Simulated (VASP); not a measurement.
A convergence study with VASP on As (a7): a few settings are varied, all else stays as given below, so the limit is that of these other settings. The cell's lengths are 1 % over those of the tabulated start and one atom is moved, so it is off equilibrium.

```xyz
2
Lattice="3.7172 -1.8988 0.0000 3.7172 1.8988 0.0000 2.7472 0.0000 3.1425" Properties=species:S:1:pos:R:3 pbc="T T T"
As     2.3112     0.0000     0.7134
As     7.9309     0.0000     2.4292
```

Level of theory: PBE GGA, VASP's PBE PAW potentials (set 64) (plane waves; VASP). The last row used: LREAL = Auto, 600 eV cut-off, 10×10×10 Γ-centred mesh, first-order Methfessel-Paxton smearing of 0.10 eV, potentials As.

```
setting                                        E (eV/atom)  pressure (GPa)  largest force (eV/Å)  plane waves
---------------------------------------------  -----------  --------------  --------------------  -----------
ENCUT = 300, LREAL = .FALSE., PREC = Normal        -4.6610            2.61                 0.625          541
ENCUT = 400, LREAL = .FALSE., PREC = Normal        -4.6612            2.59                 0.624          822
ENCUT = 500, LREAL = .FALSE., PREC = Normal        -4.6612            2.61                 0.624         1138
ENCUT = 600, LREAL = .FALSE., PREC = Normal        -4.6613            2.61                 0.624         1509
ENCUT = 300, LREAL = .FALSE., PREC = Accurate      -4.6611            2.61                 0.625          541
ENCUT = 400, LREAL = .FALSE., PREC = Accurate      -4.6612            2.59                 0.624          822
ENCUT = 500, LREAL = .FALSE., PREC = Accurate      -4.6612            2.61                 0.624         1138
ENCUT = 600, LREAL = .FALSE., PREC = Accurate      -4.6613            2.61                 0.624         1509
ENCUT = 300, LREAL = Auto, PREC = Normal           -4.6610            2.59                 0.624          541
ENCUT = 400, LREAL = Auto, PREC = Normal           -4.6617            2.55                 0.626          822
ENCUT = 500, LREAL = Auto, PREC = Normal           -4.6616            2.61                 0.632         1138
ENCUT = 600, LREAL = Auto, PREC = Normal               [?]            2.58                   [?]         1509
ENCUT = 300, LREAL = Auto, PREC = Accurate             [?]            2.61                 0.626          541
ENCUT = 400, LREAL = Auto, PREC = Accurate         -4.6616            2.58                 0.622          822
ENCUT = 500, LREAL = Auto, PREC = Accurate         -4.6615            2.60                 0.623         1138
ENCUT = 600, LREAL = Auto, PREC = Accurate         -4.6620            2.61                 0.624         1509
```

**Question.** Complete the blanks.

**Answer.** 
- ENCUT = 600, LREAL = Auto, PREC = Normal, E (eV/atom): -4.6621
- ENCUT = 600, LREAL = Auto, PREC = Normal, largest force (eV/Å): 0.638
- ENCUT = 300, LREAL = Auto, PREC = Accurate, E (eV/atom): -4.6614

Left out are rungs that failed or repeat a setting and relaxations that didn't move; long series are thinned to 24 rows.

The compound is As in the a7 structure. The cell was not relaxed at this level, forces remain on its atoms.
